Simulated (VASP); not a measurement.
VASP runs on CuI (space group P-3m1) share one base input (LDA (Ceperley-Alder, Perdew-Zunger), plane waves, VASP's LDA PAW potentials (set 64)) and change the settings named in each case.

### KPOINTS
```
Automatic mesh
0
Gamma
8 8 4
0 0 0
```

### POSCAR
```
CuI
1
    4.1286200000     0.0000000000     0.0000000000
   -2.0643100000     3.5754900000     0.0000000000
    0.0000000000     0.0000000000     7.4781100000
Cu I
2 2
Direct
  0.6666670000   0.3333330000   0.5899500000
  0.3333330000   0.6666670000   0.4100500000
  0.3333330000   0.6666670000   0.7547500000
  0.6666670000   0.3333330000   0.2452500000
```

**INCAR**
```
# general
SYSTEM  = CuI
PREC    = Accurate
ENCUT   = 300
LREAL   = .False.
LASPH   = .True.

# electronic loop
EDIFF   = 1E-6
NELM    = 100   # most electronic steps
ALGO    = Normal   # blocked Davidson
LMAXMIX = 4   # l cut-off of mixed one-centre charges

# smearing
ISMEAR  = 0   # Gaussian
SIGMA   = 0.01

# ions
ISIF    = 2   # forces and stress, cell fixed

# output
LWAVE   = .False.
LCHARG  = .False.
```

POTCAR, in this order: Cu I (LDA.64 set). Program: vasp_std.

```tsv
change	E(σ→0) (eV/atom)	pressure (GPa)
base run	-3.4737	-3.97
GGA = PS, POTCAR Cu I (PBE.64 set)	(withheld)	(withheld)
GGA_COMPAT = .FALSE., LNONCOLLINEAR = .TRUE., LSORBIT = .TRUE., MAGMOM = 0.0 0.0 0.0 0.0 0.0 0.0 0.0 0.0 0.0 0.0 0.0 0.0, program vasp_ncl	-3.5439	-3.80
KPOINTS 2×2×1 Γ-centred mesh	-3.2325	-1.16
LDAU = .TRUE., LDAUJ = 0 0, LDAUL = 2 -1, LDAUTYPE = 2, LDAUU = 8.0 0	-2.4468	-3.27
```

Task: Some entries are withheld; supply them.

Result: 
- GGA = PS, POTCAR Cu I (PBE.64 set), E(σ→0) (eV/atom): -3.1678
- GGA = PS, POTCAR Cu I (PBE.64 set), pressure (GPa): -2.13

Energies of different potentials or functionals have different zeros.

The structure comes from a computed database's CuI entry (P-3m1); how it stands against other phases isn't given here. The cell was not relaxed at this level.
